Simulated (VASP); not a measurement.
VASP runs on CoPdO$_{2}$ (space group R-3m) share one base input (PBE GGA, plane waves, VASP's PBE PAW potentials (set 64)) and change the settings named in each case.

**POSCAR**
```
CoPdO2
1
    1.3963270000     0.8061700000     5.8106130000
   -1.3963270000     0.8061700000     5.8106130000
    0.0000000000    -1.6123400000     5.8106130000
Co Pd O
1 1 2
Direct
  0.5000000000   0.5000000000   0.5000000000
  0.0000000000   0.0000000000   0.0000000000
  0.8875260000   0.8875260000   0.8875260000
  0.1124740000   0.1124740000   0.1124740000
```

**INCAR**
```
# general
SYSTEM =CoPdO2
PREC   =Accurate
ENCUT  =400
LREAL  =.FALSE.
LASPH  =.TRUE.

# electronic loop
EDIFF  =1E-6
NELM   =100
ALGO   =Normal
LMAXMIX=4

# smearing
ISMEAR =-1
SIGMA  =0.1

# functional
GGA    =PE

# spin
ISPIN  =2

# ions
ISIF   =2

# output
LWAVE  =.FALSE.
LCHARG =.FALSE.
LORBIT =11
```

**KPOINTS**
```
Regular mesh
0
G
9 9 9
0 0 0
```

POTCAR, in this order: Co Pd O (PBE.64 set). Program: vasp_std. The INCAR's line for the spin-polarised start is left out here.

```
change                                                                        E(σ→0) (eV/atom)  pressure (GPa)  largest force (eV/Å)  moment (μB)  −TS (eV)
----------------------------------------------------------------------------  ----------------  --------------  --------------------  -----------  --------
base run                                                                               -6.3731           12.66                 0.167         0.00   -0.0272
GGA = PS                                                                               -6.9446             [?]                   [?]         0.00       [?]
KPOINTS 5×5×5 Γ-centred mesh                                                           -6.3281           14.48                 0.073         0.00   -0.0697
LDAU = .TRUE., LDAUJ = 0 0 0, LDAUL = 2 -1 -1, LDAUTYPE = 2, LDAUU = 8.0 0 0           -5.2679             [?]                   [?]          [?]       [?]
```

Complete the blanks.

- LDAU = .TRUE., LDAUJ = 0 0 0, LDAUL = 2 -1 -1, LDAUTYPE = 2, LDAUU = 8.0 0 0, pressure (GPa): 28.13
- LDAU = .TRUE., LDAUJ = 0 0 0, LDAUL = 2 -1 -1, LDAUTYPE = 2, LDAUU = 8.0 0 0, largest force (eV/Å): 2.348
- LDAU = .TRUE., LDAUJ = 0 0 0, LDAUL = 2 -1 -1, LDAUTYPE = 2, LDAUU = 8.0 0 0, moment (μB): 2.08
- LDAU = .TRUE., LDAUJ = 0 0 0, LDAUL = 2 -1 -1, LDAUTYPE = 2, LDAUU = 8.0 0 0, −TS (eV): -0.0384
- GGA = PS, pressure (GPa): 1.68
- GGA = PS, largest force (eV/Å): 0.060
- GGA = PS, −TS (eV): -0.0282

Energies of different potentials or functionals have different zeros.  The run has a spin-polarised start. Only Co was given a starting moment, of 3 μB, and other starts were not tried. Co in this delafossite is known as low-spin Co³⁺ without a moment, so the magnetic state at U = 8 eV, with its large force and pressure, may be a metastable one or a product of the large U. At 400 eV the pressure can carry a Pulay error.

Left out are runs that ran out of time, are held back, or changed the cell or the kind of run, fixed moments of cells without a moment, rows past the twelfth, gaps on odd meshes, pressures of charged cells and columns that move by less than the noise.

The structure comes from a computed database's CoPdO2 entry; how it stands against other phases isn't given here. The cell was not relaxed at this level, forces remain on its atoms, its lattice was scaled by up to 2.5 %.
